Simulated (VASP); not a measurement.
Method: HSE06 screened hybrid, VASP's PBE PAW potentials (set 64) (plane waves; VASP 6.6.1).

A VASP calculation is set up with these files.

### INCAR
```
AEXX = 0.25
ALGO = Normal
EDIFF = 1E-5
ENCUT = 400
GGA = PE
HFSCREEN = 0.2
ISIF = 0
ISMEAR = 0
ISPIN = 2
ISYM = 0
LASPH = .True.
LCHARG = .False.
LHFCALC = .True.
LMAXMIX = 4
LORBIT = 10
LREAL = Auto
LWAVE = .False.
MAGMOM = 72*0.0139
NELECT = 291.0
NELM = 50
NELMIN = 4
NUPDOWN = 1
PREC = Normal
PRECFOCK = Fast
SIGMA = 0.05
SYSTEM = AlGa35N36
```

File POSCAR:
```
AlGa35N36
21.1125680
  0.2305886187  -0.3993911976   0.0000000000
  0.2305886187   0.3993911976   0.0000000000
  0.0000000000   0.0000000000   0.4999999991
Ga N Al
35 36 1
Direct
  0.2221060281   0.1110559509   0.2495184929
  0.1113190182   0.2226437485   0.9997256282
  0.2219704793   0.1106929260   0.7502351729
  0.1118413674   0.2229363008   0.4996970621
  0.2227738143   0.4446854081   0.2511274587
  0.1112655669   0.5552888719   0.9999326690
  0.2231907295   0.4447736599   0.7486120425
  0.1117317566   0.5551816966   0.4997985422
  0.2221775968   0.7777215347   0.2496358497
  0.1110240637   0.8887520212   0.9997481418
  0.2220122073   0.7774516606   0.7503385160
  0.1108643239   0.8886246778   0.4998211051
  0.5554967063   0.1110220367   0.2497629918
  0.4445613304   0.2225997369   0.9998752498
  0.5553559756   0.1107537674   0.7503736990
  0.4441890397   0.2228078610   0.4997615883
  0.5548672684   0.4448170719   0.2511638236
  0.4442166970   0.5553695036   0.9997229790
  0.5543617482   0.4445044260   0.7486859163
  0.5549585746   0.7767131253   0.2511336235
  0.4445802521   0.8884734550   0.9999502749
  0.5545055409   0.7758360096   0.7487022611
  0.4440045515   0.8871447278   0.4998433885
  0.8887145294   0.1109789019   0.2496098515
  0.7777737495   0.2221926696   0.9998098283
  0.8886644228   0.1108126277   0.7502103526
  0.7775408744   0.2219566498   0.4999732695
  0.8885872612   0.4443326492   0.2496459388
  0.7770052578   0.5551419691   0.9999354358
  0.8886234851   0.4442544939   0.7503738503
  0.7762667992   0.5551903582   0.4998565756
  0.8887291264   0.7777321037   0.2496468994
  0.7770961534   0.8884716645   0.9997297495
  0.8885466727   0.7774218568   0.7503281722
  0.7763007954   0.8872513058   0.4998723400
  0.2219487911   0.1108506106   0.4382798843
  0.1112105345   0.2227230704   0.1889085065
  0.2222097127   0.1111272715   0.9385967466
  0.1108494537   0.2218240868   0.6882951360
  0.2297249311   0.4480793793   0.4412465010
  0.1111374873   0.5551133518   0.1891824773
  0.2225458713   0.4446569579   0.9371941400
  0.1107647560   0.5552782525   0.6883250344
  0.2218978050   0.7773903096   0.4383649685
  0.1109741039   0.8888005504   0.1884576246
  0.2222420164   0.7775484893   0.9386731703
  0.1107708115   0.8884601174   0.6885056193
  0.5550416814   0.1105047105   0.4387308841
  0.4447172293   0.2227390335   0.1890370153
  0.5553172392   0.1109086077   0.9387355475
  0.4441515153   0.2216842514   0.6882838695
  0.5512068423   0.4479757106   0.4412377891
  0.4441606968   0.5554166866   0.1882069637
  0.5550727374   0.4445186927   0.9372658387
  0.4440412755   0.5550858657   0.6803951706
  0.5511661055   0.7693353740   0.4412547563
  0.4447610938   0.8885603614   0.1890944293
  0.5550911025   0.7770206574   0.9372525764
  0.4442452865   0.8885539778   0.6884410634
  0.8886669298   0.1105703640   0.4386244332
  0.7777109697   0.2221840750   0.1885883929
  0.8889325071   0.1109263213   0.9385731497
  0.7775504026   0.2219940023   0.6885739098
  0.8885866108   0.4443244456   0.4386164062
  0.7768925960   0.5551714354   0.1890915718
  0.8889127550   0.4446482479   0.9387543111
  0.7773671772   0.5551978624   0.6884181057
  0.8885222051   0.7773535050   0.4383999308
  0.7769917847   0.8885099217   0.1889350048
  0.8885779125   0.7775580027   0.9386630635
  0.7774893316   0.8885771647   0.6883632367
  0.4439559736   0.5550518465   0.4992280308
```

**KPOINTS**
```
Automatic mesh
0
Gamma
1 1 1
0 0 0
```

POTCAR, in this order: Ga N Al (PBE.64 set). Program: vasp_gam. Read from the step before: WAVECAR.

Output

### OUTCAR
```
 ion  position               nearest neighbor table
   1  0.222  0.111  0.250-  45 1.98  49 1.98  37 1.98  36 1.99  14 3.23  10 3.24   2 3.24   4 3.24
                            16 3.24  12 3.24  17 3.24   5 3.25  32 3.25  24 3.25   9 3.25  13 3.25
   2  0.111  0.223  1.000-  62 1.98  38 1.98  42 1.99  37 2.00   3 3.23  26 3.23   1 3.24  24 3.24
                             6 3.24  18 3.24  14 3.24  25 3.25   7 3.25   5 3.25  10 3.25  33 3.25
   3  0.222  0.111  0.750-  47 1.98  51 1.98  39 1.98  38 1.99  10 3.23   2 3.23  14 3.24  12 3.24
                            16 3.24   4 3.24  19 3.24  11 3.24  34 3.25  15 3.25  26 3.25   7 3.25
   4  0.112  0.223  0.500-  36 1.98  60 1.99  39 1.99  40 2.00   5 3.22   7 3.23  72 3.23   8 3.24
                            16 3.24   1 3.24  24 3.24   3 3.24  26 3.25  27 3.25  12 3.25  35 3.27
   5  0.223  0.445  0.251-  53 1.98  41 1.98  37 1.98  40 2.01  72 3.22   8 3.22   4 3.22  17 3.23
                            20 3.23  18 3.24   1 3.25   9 3.25   6 3.25   2 3.25  24 3.25  28 3.25
   6  0.111  0.555  1.000-  46 1.98  66 1.98  42 1.98  41 2.00  11 3.23  30 3.23   9 3.24  28 3.24
                             2 3.24  18 3.24  21 3.24  25 3.25   5 3.25  10 3.25   7 3.25  29 3.25
   7  0.223  0.445  0.749-  43 1.98  39 1.98  42 1.99  55 2.00  72 3.22  22 3.22   8 3.22   4 3.23
                            19 3.23  18 3.24  11 3.24   2 3.25   3 3.25   6 3.25  26 3.25  30 3.26
   8  0.112  0.555  0.500-  44 1.98  64 1.99  43 1.99  40 2.00   5 3.22   7 3.22  23 3.23  72 3.24
                             4 3.24   9 3.24  11 3.24  28 3.24  30 3.25  27 3.25  12 3.25  31 3.27
   9  0.222  0.778  0.250-  45 1.98  41 1.98  57 1.98  44 1.99  21 3.23   6 3.24  10 3.24  23 3.24
                            12 3.24   8 3.24  20 3.25  13 3.25   5 3.25   1 3.25  32 3.25  28 3.25
  10  0.111  0.889  1.000-  38 1.98  46 1.98  70 1.98  45 1.99   3 3.23  11 3.23  34 3.23   1 3.24
                             9 3.24  32 3.24   6 3.25  14 3.25  21 3.25   2 3.25  33 3.25  29 3.25
  11  0.222  0.777  0.750-  47 1.98  43 1.98  59 1.98  46 1.99  10 3.23   6 3.23  21 3.23  23 3.24
                             8 3.24  12 3.24   3 3.24   7 3.24  30 3.25  22 3.25  15 3.25  34 3.25
  12  0.111  0.889  0.500-  36 1.98  44 1.98  68 1.98  47 1.99  32 3.24   9 3.24   3 3.24   1 3.24
                            34 3.24  11 3.24  16 3.25   4 3.25   8 3.25  35 3.25  23 3.25  31 3.25
...
```

### OSZICAR
```
       N       E                     dE             d eps       ncg     rms          rms(c)
DAV:   1    -0.514141337676E+03   -0.51414E+03   -0.22441E+01   732   0.123E+01    0.109E+01
DAV:   2    -0.514339273659E+03   -0.19794E+00   -0.76892E-01   861   0.157E+00    0.872E+00
DAV:   3    -0.514296059328E+03    0.43214E-01   -0.71889E-02   987   0.728E-01    0.583E+00
DAV:   4    -0.514276359586E+03    0.19700E-01   -0.40480E-02   834   0.436E-01    0.339E+00
DAV:   5    -0.514269869405E+03    0.64902E-02   -0.89695E-03   834   0.153E-01    0.196E+00
DAV:   6    -0.514267649316E+03    0.22201E-02   -0.40492E-03   834   0.895E-02    0.113E+00
DAV:   7    -0.514267089067E+03    0.56025E-03   -0.21511E-03   834   0.603E-02    0.646E-01
DAV:   8    -0.514267016915E+03    0.72151E-04   -0.12657E-03   852   0.397E-02    0.366E-01
DAV:   9    -0.514267068261E+03   -0.51345E-04   -0.75830E-04   840   0.245E-02    0.207E-01
DAV:  10    -0.514267122626E+03   -0.54365E-04   -0.43858E-04   786   0.207E-02    0.120E-01
DAV:  11    -0.514267159965E+03   -0.37339E-04   -0.26634E-04   750   0.218E-02    0.684E-02
DAV:  12    -0.514267182346E+03   -0.22381E-04   -0.14959E-04   636   0.180E-02    0.397E-02
DAV:  13    -0.514267193265E+03   -0.10919E-04   -0.80530E-05   573   0.142E-02    0.239E-02
DAV:  14    -0.514267197909E+03   -0.46435E-05   -0.44341E-05   546   0.119E-02
   1 F= -.51426720E+03 E0= -.51426720E+03  d E =-.470630E-05  mag=     1.0000
```

OUTCAR:
```
------------------------ aborting loop because EDIFF is reached ----------------------------------------
  volume of cell :      866.68
      direct lattice vectors                 reciprocal lattice vectors
     4.868317893 -8.432173817  0.000000000     0.102704879 -0.059296690  0.000000000
     4.868317893  8.432173817  0.000000000     0.102704879  0.059296690  0.000000000
     0.000000000  0.000000000 10.556283981     0.000000000  0.000000000  0.094730305
  FREE ENERGIE OF THE ION-ELECTRON SYSTEM (eV)
  ---------------------------------------------------
  free  energy   TOTEN  =      -514.2671979089 eV

  energy  without entropy=     -514.2671932026  energy(sigma->0) =     -514.26719556

  exchange ACFDT corr.  =         0.00000000  see jH, gK, PRB 81, 115126

 total charge

# of ion       s       p       d       tot
------------------------------------------
    1        1.044   1.401   0.382   2.827
    2        1.041   1.394   0.379   2.815
    3        1.032   1.400   0.383   2.815
    4        1.029   1.391   0.379   2.798
    5        1.042   1.392   0.378   2.812
    6        1.042   1.394   0.379   2.815
    7        1.029   1.390   0.379   2.798
    8        1.029   1.391   0.379   2.798
    9        1.044   1.401   0.382   2.827
   10        1.043   1.400   0.381   2.824
   11        1.032   1.400   0.383   2.815
   12        1.032   1.401   0.383   2.816
   13        1.043   1.401   0.382   2.825
   14        1.042   1.394   0.379   2.815
   15        1.032   1.399   0.383   2.814
   16        1.029   1.391   0.379   2.798
   17        1.042   1.393   0.378   2.812
   18        1.045   1.404   0.383   2.831
   19        1.029   1.389   0.379   2.797
   20        1.042   1.392   0.378   2.812
   21        1.041   1.394   0.379   2.814
   22        1.029   1.390   0.379   2.798
   23        1.029   1.391   0.378   2.798
   24        1.043   1.401   0.382   2.825
   25        1.041   1.398   0.381   2.821
   26        1.032   1.400   0.383   2.814
   27        1.032   1.401   0.383   2.817
   28        1.043   1.401   0.382   2.826
   29        1.041   1.394   0.379   2.814
   30        1.031   1.399   0.382   2.813
   31        1.029   1.391   0.379   2.798
   32        1.044   1.401   0.382   2.827
   33        1.041   1.394   0.379   2.814
   34        1.032   1.400   0.383   2.815
   35        1.029   1.390   0.378   2.797
   36        1.247   2.451   0.000   3.698
   37        1.255   2.440   0.000   3.695
   38        1.254   2.443   0.000   3.696
   39        1.248   2.449   0.000   3.697
   40        1.245   2.474   0.000   3.719
   41        1.255   2.440   0.000   3.695
   42        1.254   2.441   0.000   3.695
   43        1.248   2.450   0.000   3.697
   44        1.247   2.451   0.000   3.698
   45        1.256   2.442   0.000   3.697
   46        1.254   2.443   0.000   3.697
   47        1.248   2.449   0.000   3.697
   48        1.247   2.446   0.000   3.693
   49        1.255   2.440   0.000   3.695
   50        1.254   2.442   0.000   3.696
   51        1.248   2.450   0.000   3.697
   52        1.245   2.474   0.000   3.719
   53        1.254   2.444   0.000   3.699
   54        1.254   2.441   0.000   3.695
   55        1.245   2.476   0.000   3.721
   56        1.245   2.474   0.000   3.719
   57        1.255   2.441   0.000   3.695
   58        1.254   2.441   0.000   3.695
   59        1.248   2.449   0.000   3.697
   60        1.247   2.446   0.000   3.692
   61        1.255   2.443   0.000   3.698
   62        1.254   2.443   0.000   3.696
   63        1.248   2.449   0.000   3.697
   64        1.247   2.446   0.000   3.693
   65        1.255   2.441   0.000   3.695
   66        1.254   2.443   0.000   3.696
   67        1.248   2.449   0.000   3.697
   68        1.247   2.451   0.000   3.698
   69        1.255   2.440   0.000   3.695
   70        1.254   2.443   0.000   3.696
   71        1.248   2.449   0.000   3.697
   72        0.420   0.440   0.000   0.860
--------------------------------------------------
tot         81.720 137.436  13.314 232.471

 magnetization (x)

# of ion       s       p       d       tot
------------------------------------------
    1        0.018   0.005  -0.000   0.023
    2        0.015   0.006  -0.000   0.020
    3       -0.001  -0.001   0.000  -0.001
    4       -0.001  -0.000   0.000  -0.001
    5        0.018   0.005  -0.000   0.023
    6        0.015   0.006  -0.000   0.021
    7       -0.001  -0.001   0.000  -0.002
    8       -0.001  -0.000   0.000  -0.001
    9        0.019   0.005  -0.000   0.024
   10        0.016   0.006  -0.000   0.022
   11       -0.001  -0.001   0.000  -0.001
   12       -0.001  -0.000   0.000  -0.001
   13        0.017   0.005  -0.000   0.022
...
```
(Selected blocks of OUTCAR.)

The cell is charged, with a uniform compensating background. The supercell is sampled at Γ alone, which is coarse: total energies, pressure and levels can be off, energies of defects by several tenths of an eV.

The cell is a supercell with a defect, built from GaN (wurtzite): Al_Ga, charge -3. Al has as many valence electrons as the Ga it replaces, so the three extra electrons fill conduction-band states spread over the cell, not levels bound to the defect: this is no true charge state of Al_Ga. The cell's shape comes from a PBE relaxation.
